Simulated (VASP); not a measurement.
Input:

```yaml
crystal:
  lattice:
    - [3.03937, 0.00000, 0.00000]
    - [-1.51968, 2.63217, 0.00000]
    - [0.00000, 0.00000, 16.47118]
  atoms:
    - { symbol: C, position: [0.00000, 0.00000, 0.50000] }
    - { symbol: Nb, position: [0.33333, 0.66667, 0.57502] }
    - { symbol: Nb, position: [0.66667, 0.33333, 0.42499] }
```

All values below come from PBE GGA, VASP's PBE PAW potentials (set 64) (plane waves; VASP 6.6.1). Settings: 400 eV cut-off, 12×12×1 Γ-centred mesh, Fermi-Dirac smearing of 0.10 eV, potentials C Nb_sv.

The cell holds a wide vacuum, so values per volume refer to the whole cell.

**Question.** Give the energies of bands 10 to 18 at the high-symmetry points, in eV from the Fermi level.

**Answer.** 
```json
[
 {"band": "10", "Γ": "-6.43", "M": "-6.12", "K": "-5.25"},
 {"band": "11", "Γ": "-3.90", "M": "-4.61", "K": "-5.25"},
 {"band": "12", "Γ": "-3.90", "M": "-3.94", "K": "-4.04"},
 {"band": "13", "Γ": "-1.63", "M": "-3.31", "K": "-1.02"},
 {"band": "14", "Γ": "-0.62", "M": "0.23", "K": "-0.85"},
 {"band": "15", "Γ": "-0.62", "M": "0.27", "K": "-0.85"},
 {"band": "16", "Γ": "-0.24", "M": "1.94", "K": "0.14"},
 {"band": "17", "Γ": "-0.24", "M": "2.02", "K": "2.17"},
 {"band": "18", "Γ": "1.39", "M": "2.37", "K": "2.18"}
]
```

It has no gap at this level: it comes out as a metal or semimetal.

The cell is a sheet with vacuum, built from a generated structure.
